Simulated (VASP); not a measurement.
Output of a VASP run:

### OUTCAR
```
 ion  position               nearest neighbor table
   1  0.000  0.000  0.000-   3 2.72   2 2.75   3 2.75   2 2.75   2 2.75   3 2.77
   2  0.333  0.667  0.250-   1 2.75   1 2.75   1 2.75
   3  0.676  0.343  0.750-   1 2.72   1 2.75   1 2.77
  LATTYP: Found a base centered orthorhombic cell.
 ALAT       =     3.9058260000
 B/A-ratio  =     1.7310806984
 C/A-ratio  =     1.6048159851
 Subroutine PRICEL returns:
 Original cell was already a primitive cell.
 Subroutine GETGRP returns: Found  1 space group operations
The static configuration has the point symmetry C_1 .
The dynamic configuration has the point symmetry C_1 .
 Subroutine INISYM returns: Found  1 space group operations
 Subroutine IBZKPT returns following result:
 Found     56 irreducible k-points:

 Following reciprocal coordinates:
            Coordinates               Weight
  0.000000  0.000000  0.000000      1.000000
  0.166667 -0.000000  0.000000      2.000000
 -0.000000  0.166667  0.000000      2.000000
  0.333333  0.000000  0.000000      2.000000
  0.000000  0.333333  0.000000      2.000000
  0.500000  0.000000  0.000000      1.000000
  0.000000  0.500000  0.000000      1.000000
  0.166667  0.166667  0.000000      2.000000
  0.333333  0.166667  0.000000      2.000000
  0.166667  0.333333  0.000000      2.000000
  0.500000  0.166667  0.000000      2.000000
  0.166667  0.500000  0.000000      2.000000
 -0.333333  0.166667  0.000000      2.000000
  0.166667 -0.333333  0.000000      2.000000
 -0.166667  0.166667  0.000000      2.000000
  0.333333  0.333333  0.000000      2.000000
  0.500000  0.333333  0.000000      2.000000
  0.333333  0.500000  0.000000      2.000000
 -0.333333  0.333333  0.000000      2.000000
  0.500000  0.500000  0.000000      1.000000
  0.000000  0.000000  0.333333      2.000000
  0.166667 -0.000000  0.333333      2.000000
 -0.166667  0.000000  0.333333      2.000000
 -0.000000  0.166667 -0.333333      2.000000
  0.000000 -0.166667 -0.333333      2.000000
  0.333333  0.000000  0.333333      2.000000
 -0.333333  0.000000  0.333333      2.000000
  0.000000  0.333333 -0.333333      2.000000
  0.000000 -0.333333 -0.333333      2.000000
  0.500000  0.000000  0.333333      2.000000
  0.000000  0.500000 -0.333333      2.000000
  0.166667  0.166667  0.333333      2.000000
 -0.166667 -0.166667  0.333333      2.000000
  0.333333  0.166667  0.333333      2.000000
 -0.333333 -0.166667  0.333333      2.000000
  0.166667  0.333333 -0.333333      2.000000
 -0.166667 -0.333333 -0.333333      2.000000
  0.500000  0.166667  0.333333      2.000000
  0.500000 -0.166667  0.333333      2.000000
  0.166667  0.500000 -0.333333      2.000000
   k-points           NKPTS =     56   k-points in BZ     NKDIM =     56   number of bands    NBANDS=     17
   number of dos      NEDOS =    301   number of ions     NIONS =      3
   total plane-waves  NPLWV =  32928
   dimension x,y,z NGX =    28 NGY =   28 NGZ =   42
   dimension x,y,z NGXF=    56 NGYF=   56 NGZF=   84
   ions per type =               1   2
   PREC   = accura    normal or accurate (medium, high low for compatibility)
   ISTART =      0    job   : 0-new  1-cont  2-samecut
   ICHARG =      2    charge: 1-file 2-atom 10-const
   ISPIN  =      1    spin polarized calculation?
   LNONCOLLINEAR =      F non collinear calculations
   LSORBIT =      F    spin-orbit coupling
   INIWAV =      1    electr: 0-lowe 1-rand  2-diag
   ENCUT  =  400.0 eV  29.40 Ry    5.42 a.u.   6.37  6.37 10.22*2*pi/ulx,y,z
   NELM   =    100;   NELMIN=  2; NELMDL= -5     # of ELM steps
   EDIFF  = 0.1E-05   stopping-criterion for ELM
   LREAL  =      F    real-space projection
   NLSPLINE    = F    spline interpolate recip. space projectors
   LMAXMIX     =    4 max onsite mixed and CHGCAR
   VOSKOWN=      0    Vosko Wilk Nusair interpolation
   EDIFFG = 0.1E-04   stopping-criterion for IOM
...
```

### OSZICAR
```
       N       E                     dE             d eps       ncg     rms          rms(c)
DAV:   1     0.173900264555E+03    0.17390E+03   -0.10774E+04  1910   0.141E+03
DAV:   2     0.512938239988E+01   -0.16877E+03   -0.16610E+03  2152   0.335E+02
DAV:   3    -0.116165310739E+02   -0.16746E+02   -0.16285E+02  2358   0.108E+02
DAV:   4    -0.120958277195E+02   -0.47930E+00   -0.47878E+00  2436   0.198E+01
DAV:   5    -0.121076957364E+02   -0.11868E-01   -0.11866E-01  2892   0.300E+00    0.471E+00
DAV:   6    -0.118485671989E+02    0.25913E+00   -0.66303E-01  2796   0.868E+00    0.306E+00
DAV:   7    -0.118342911745E+02    0.14276E-01   -0.15318E-01  2337   0.268E+00    0.102E+00
DAV:   8    -0.118345023153E+02   -0.21114E-03   -0.12313E-02  2338   0.112E+00    0.269E-01
DAV:   9    -0.118350823297E+02   -0.58001E-03   -0.14565E-03  2171   0.315E-01    0.815E-02
DAV:  10    -0.118350995207E+02   -0.17191E-04   -0.13205E-04  2714   0.872E-02    0.318E-02
DAV:  11    -0.118351355985E+02   -0.36078E-04   -0.55962E-05  2044   0.474E-02    0.981E-03
DAV:  12    -0.118351359781E+02   -0.37968E-06   -0.28604E-06  2325   0.143E-02
   1 F= -.11835136E+02 E0= -.11835136E+02  d E =-.101158E-17
```

File OUTCAR:
```
------------------------ aborting loop because EDIFF is reached ----------------------------------------
  FORCE on cell =-STRESS in cart. coord.  units (eV):
  Direction    XX          YY          ZZ          XY          YZ          ZX
  --------------------------------------------------------------------------------------
  Total       -0.0324086     -0.0165350      0.7986950      0.0147461      0.0047349      0.1809575
  in kB       -0.6273640     -0.3200829     15.4610966      0.2854541      0.0916580      3.5029666
  external PRESSURE =       4.8378832 kB  Pullay stress =       0.0000000 kB
  volume of cell :       82.77
      direct lattice vectors                 reciprocal lattice vectors
     1.952913000 -3.380650000  0.000000000     0.256027790 -0.147900552  0.000000000
     1.952913000  3.380650000  0.000000000     0.256027790  0.147900552  0.000000000
     0.000000000  0.000000000  6.268132000     0.000000000  0.000000000  0.159537164
 POSITION                                       TOTAL-FORCE (eV/Angst)
 -----------------------------------------------------------------------------------
      0.00000      0.00000      0.00000         0.086611      0.005224      0.006267
      1.95291      1.12689      1.56703         0.025356     -0.001248      0.095563
      1.98924     -1.12689      4.70110        -0.111967     -0.003975     -0.101830
 -----------------------------------------------------------------------------------
    total drift:                                0.000037     -0.000065      0.000003
  FREE ENERGIE OF THE ION-ELECTRON SYSTEM (eV)
  ---------------------------------------------------
  free  energy   TOTEN  =       -11.8351359781 eV

  energy  without entropy=      -11.8351359781  energy(sigma->0) =      -11.83513598
```
(Selected blocks of OUTCAR.)

### POSCAR
```
SnSe2
1
    1.9529130000    -3.3806500000     0.0000000000
    1.9529130000     3.3806500000     0.0000000000
    0.0000000000     0.0000000000     6.2681320000
Sn Se
1 2
Direct
  0.0000000000   0.0000000000   0.0000000000
  0.3333330000   0.6666670000   0.2500000000
  0.6759680000   0.3426340000   0.7500000000
```

Problem. Write an INCAR and KPOINTS that could have produced this output.

Solution. One answer among several that fit: the input of the run itself, PBE GGA, plane waves, VASP's PBE PAW potentials (set 64).

KPOINTS:
```
Automatic mesh
0
Gamma
6 6 3
0 0 0
```

### INCAR
```
! general
SYSTEM   =  SnSe2
PREC     =  Accurate
ENCUT    =  400
LREAL    =  F
LASPH    =  T

! electronic loop
EDIFF    =  1E-6
NELM     =  100
ALGO     =  Normal
LMAXMIX  =  4

! smearing
ISMEAR   =  0
SIGMA    =  0.05

! functional
GGA      =  PE

! ions
ISIF     =  2

! output
LWAVE    =  F
LCHARG   =  F
```

POTCAR, in this order: Sn_d Se (PBE.64 set). Program: vasp_std.

The compound is SnSe2 in the 1T layered structure. The cell was not relaxed at this level, atoms are displaced from their ideal sites.
